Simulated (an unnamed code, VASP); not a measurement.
**HfO2 in two plane-wave programs**

Wanted: the spread between two codes on one cell, functional and k mesh. The cell is taken from a series of runs on this material, whose earlier steps may have relaxed, scaled, displaced or heated it; both programs get it as it stands.

Calculated with the unnamed code; plane waves, with VASP 6.6.1 beside it; PBE.

## Step 1: The starting structure

The cell holds 3 atoms: 1 Hf and 2 O. Its edges and angles: a = 3.243 Å, b = 3.150 Å, c = 28.700 Å, α = 90.0°, β = 90.0°, γ = 121.0°. Vacuum lies along c.

## Step 2: unnamed code: zone-centre phonons, PBE, pair 1

The unnamed code runs on its PAW soft_1 files.

Second derivatives magnify differences that forces hide, and they need a tight electronic threshold.

Input file input.yaml:

```yaml
crystal:
  lattice:
    - [3.2428708921, 0.0, 0.0]
    - [-1.621435446, 2.7003928594, 0.0]
    - [0.0, 0.0, 28.7]
  atoms:
    - { symbol: Hf, position: [0.3331047383, 0.6662094766, 0.3484320557] }
    - { symbol: O, position: [0.6667809641, 0.3335619283, 0.3887488774] }
    - { symbol: O, position: [0.6667809641, 0.3335619283, 0.3081152341] }
  periodic: [true, true, false]
kpoints:
  mp_grid: { grid: [12, 12, 1] }
hamiltonian:
  xc: pbe
  pseudopotentials: { kind: paw, paw: { folder: soft_1 } }
scf:
  occupations: { method: fixed }
output:
  eigenvalues: true
phonons:
  method: dfpt
```

On the command line:

```sh
$ dft run input.yaml --threads 4 --pin off --max-ram 16384MiB --backend cpu --events-out ev --progress --plain --runs-dir out
```

Numbers of over 12 decimals in the logs are rounded to 6 here.

Log:

```text
Warning: crystal.symmetry: narrowed to the stabiliser of the run's FFT grids — unitary ops 4 → 2. A phonons.method: dfpt run fills in the rows of the dynamical matrix that it does not solve by its symmetry operations, which is exact only for operations that map its FFT grids onto themselves: filled in by any other, the frequencies could depend on the order in which like atoms are typed, or, by more than the grids' own error, on where the crystal sits among the grids' points. Excluded: 2 operations. The run can therefore solve more perturbations, solve them on more k-points, or both, and cost more. [rest of the remark cut]
Engine: dft, aarch64-unknown-linux-gnu
Pseudopotentials: kind: paw
Pseudopotential: Hf, paw, valence charge 26, recommended cutoff 420 eV (normal), soft_1/Hf.paw
Pseudopotential: O, paw, valence charge 6, recommended cutoff 420 eV (normal), soft_1/O.paw
Functional definition: PBE
  parameter kappa = 0.804
  parameter beta = 0.066725
  exchange = pbe_x(kappa = kappa, mu = beta*pi^2/3)
  correlation = pbe_c(beta = beta)
Crystal: 3 atoms, lattice volume = 251.327 Å³
Basis set: ecut = 420 eV, 4939 PW (Γ), exchange–correlation on 48×48×384 points (8 copies of the dense FFT grid, shifted against one another)
Bands: 23, of which v1, the nominal top of the filled ones, is band 19 counted from 1 (18 counted from 0)
Symmetry: 4 space group operations
k-points: 43 of 144 (irreducible under 2 space group operations, time reversal used)
Non-local potential: Hf, projectors of the file, l = 0: 3, l = 1: 2, l = 2: 2, l = 3: 3
Non-local potential: O, projectors of the file, l = 0: 2, l = 1: 2, l = 2: 1
PAW form: soft (Blöchl's): semilocal exchange-correlation on the pseudo side does not see the compensation charge
PAW one-centre angular grid: Hf, 590 points (default); XC on 64 Gauss nodes
PAW one-centre angular grid: O, 110 points (default); XC on 64 Gauss nodes
Initial density: superposition of atomic densities (neutral atoms: chi_scale 0, normalization atom)
Initial wavefunctions: pseudopotential atomic-orbital guess
Functional: x = pbe(κ = 0.804, μ = 0.219515), c = pbe(β = 0.066725)
SCF iter   1: F=—  HF=-16864.350478 eV  |F-HF|=—  |Δ(HF+E_count)|=         —  Δρ=7.46e-2  dr2=1.65e1  ethr=3.10e-3  ⟨swp⟩=6.9  Hψ=5206  notcnv=0  defer=77
preconditioner: auto → Resta (q_TF=auto, 1.991 Å⁻¹)  ε∞=1.6  [insulator: Δε(μ)=5.408 eV  Ē_g=17.566 eV  n_scr=18 (ndim 8)  ℏωp=14.1 eV  f_vac=0.806  ε∞_Penn≈1.6  vacuum switching on, ρ_ref=2.2e-2 e/Å³]
SCF iter   2: F=—  HF=-16861.587450 eV  |F-HF|=—  |Δ(HF+E_count)|=    2.76e0  Δρ=6.00e-2  dr2=6.95e0  ethr=3.10e-3  ⟨swp⟩=5.3  Hψ=3690  notcnv=0  defer=68
SCF iter   3: F=—  HF=-16860.209480 eV  |F-HF|=—  |Δ(HF+E_count)|=    1.38e0  Δρ=1.23e-2  dr2=3.56e-1  ethr=3.10e-3  ⟨swp⟩=4.2  Hψ=2853  notcnv=0  defer=75
SCF iter   4: F=—  HF=-16860.182765 eV  |F-HF|=—  |Δ(HF+E_count)|=   2.67e-2  Δρ=5.74e-3  dr2=1.20e-1  ethr=9.36e-4  ⟨swp⟩=4.1  Hψ=2845  notcnv=0  defer=84
SCF iter   5: F=—  HF=-16860.148806 eV  |F-HF|=—  |Δ(HF+E_count)|=   3.40e-2  Δρ=2.49e-3  dr2=2.71e-2  ethr=3.17e-4  ⟨swp⟩=3.0  Hψ=2147  notcnv=0  defer=86
SCF iter   6: F=—  HF=-16860.142779 eV  |F-HF|=—  |Δ(HF+E_count)|=   6.03e-3  Δρ=4.68e-4  dr2=7.33e-4  ethr=7.14e-5  ⟨swp⟩=3.3  Hψ=1906  notcnv=0  defer=86
SCF iter   7: F=—  HF=-16860.142623 eV  |F-HF|=—  |Δ(HF+E_count)|=   1.55e-4  Δρ=1.88e-4  dr2=1.03e-4  ethr=1.93e-6  ⟨swp⟩=3.3  Hψ=2330  notcnv=0  defer=86
SCF iter   8: F=—  HF=-16860.142618 eV  |F-HF|=—  |Δ(HF+E_count)|=   5.85e-6  Δρ=1.95e-5  dr2=4.34e-7  ethr=2.72e-7  ⟨swp⟩=3.5  Hψ=2090  notcnv=0  defer=86
SCF iter   9: F=—  HF=-16860.142612 eV  |F-HF|=—  |Δ(HF+E_count)|=   5.18e-6  Δρ=4.92e-6  dr2=7.83e-8  ethr=1.14e-9  ⟨swp⟩=4.2  Hψ=3037  notcnv=0  defer=86
SCF iter  10: F=—  HF=-16860.142612 eV  |F-HF|=—  |Δ(HF+E_count)|=   2.01e-8  Δρ=1.29e-6  dr2=4.64e-9  ethr=2.06e-10  ⟨swp⟩=3.2  Hψ=2169  notcnv=0  defer=85
SCF iter  11: F=—  HF=-16860.142612 eV  |F-HF|=—  |Δ(HF+E_count)|=   1.35e-9  Δρ=1.86e-7  dr2=1.18e-10  ethr=1.22e-11  ⟨swp⟩=3.8  Hψ=2434  notcnv=0  defer=85
SCF iter  12: F=-16860.142612 eV  HF=-16860.142612 eV  |F-HF|=5.09e-11  |Δ(HF+E_count)|=  4.37e-11  Δρ=4.80e-8  dr2=6.09e-12  ethr=1.00e-12  ⟨swp⟩=18.6  Hψ=9754  notcnv=0
SCF 1 converged in 12 iterations: F = -16860.142612 eV  dr2 = 6.09e-12
  greatest PAW one-centre occupation: 0.999 electrons in one spin orbital (limit 2), on the Hf atom at site 0 (counted from 0), in its partial waves of l = 0
DFPT response loops at Γ: preconditioner auto → none (the input reference at scf.mixing.eps_inf says where Resta's filter doesn't serve); β = 0.50; Broyden in place of MSR1
SCF converged after 12 iterations
Free energy (F): -16860.142612 eV
Harris-Foulkes:  -16860.142612 eV  (|F-HF|=5.09e-11)
Internal energy: -16860.142612 eV  (E = F + TS)
E sigma→0 (E₀):  -16860.142612 eV
Fermi energy:    -7.949955 eV
--- Per-component energies (eV) ---
  E_band       = -859.587391
  E_kinetic    = 738.454850
  E_local      = -100558.672709  (includes V_loc(G=0)·N_el)
  E_nonlocal   = 166.691619
  E_hartree    = 49687.854416
  E_xc         = -408.225056
  E_vxc        = -435.471429  (∫ρ·V_xc dr)
  E_paw        = -8023.007017  (= ΣΔE_a)
  E_vpaw       = -146.299989  (= ΣTr[D̂ρ^β])
  E_aug_tail   = 0.001641  (compensation charges beyond the density's cutoff)
  E_ewald      = 41536.759644
  E_smearing   = -0.000000  (= −TS)
  E_closure    = 0.000000  (closes the sum)
  Σ components = -16860.142612   (vs F -16860.142612, Δ=0.00e0)
--- Band table (eV; the first three rows and the last of 43) ---
  k-point 0: bands = [... 15 lower, -11.0124, -9.8063, -9.7634, -8.1318, -4.6373, -3.0321, -2.3364, -1.8336]
  k-point 1: bands = [... 15 lower, -11.2017, -9.9015, -9.8522, -8.0821, -4.4439, -3.1706, -2.2998, -1.8369]
  k-point 2: bands = [... 15 lower, -10.9227, -10.1461, -10.0737, -8.0009, -4.6790, -2.6074, -2.1974, -2.1735]
  k-point 42: bands = [... 15 lower, -11.0100, -10.1712, -9.6948, -8.0732, -6.0323, -2.7894, -1.3760, -0.5125]
--- Phonons (Γ-DFPT): 9 representative perturbations + reference, on 43 of 144 k-points (Σ response iterations 43) ---
  ASR residual: 8.184e-5 → 0.000e0 eV/Å²; symmetrization residual: 4.575e-6 eV/Å²
  The last average, over the group as it would stand without the narrowing to the FFT grids, took up to 4.556e-6 eV/Å² of the zone centre's force constants
  ASR residual per site (eV/Å²): 1.18e-5 6.37e-5 8.18e-5
  Γ frequencies (cm⁻¹): -239.23 -231.35 0.00 0.00 0.00 327.29 339.10 513.91 679.26
  non-analytic LO–TO correction: not included (Born effective charges unavailable; polar crystals: no LO–TO splitting at Γ)
```

The job ended after 67 s (4 threads of Arm Neoverse V2, shared host; peak memory 1.2 GiB).

Reading the cycles: dr2 is the Hartree energy of the density residual (eV), the measure of convergence; HF is the Harris–Foulkes estimate of the energy, which meets the free energy F at convergence.

(Part 1 of 3 ends here.)

[Lines on the potential files, build, host, timing and source positions are cut from VASP's logs without a mark.]

[Logs are printed without paths, hosts, clocks, repeated set-up lines and the standing remarks that a program may print on its own settings, such as how far it seeks lower states.]

[Hosts, paths, dates, database ids (printed as entryN), source tags and the programs' standing remarks are cut or masked in the printed files.]

[VASP runs that did not converge can be left out without a line of their own.]
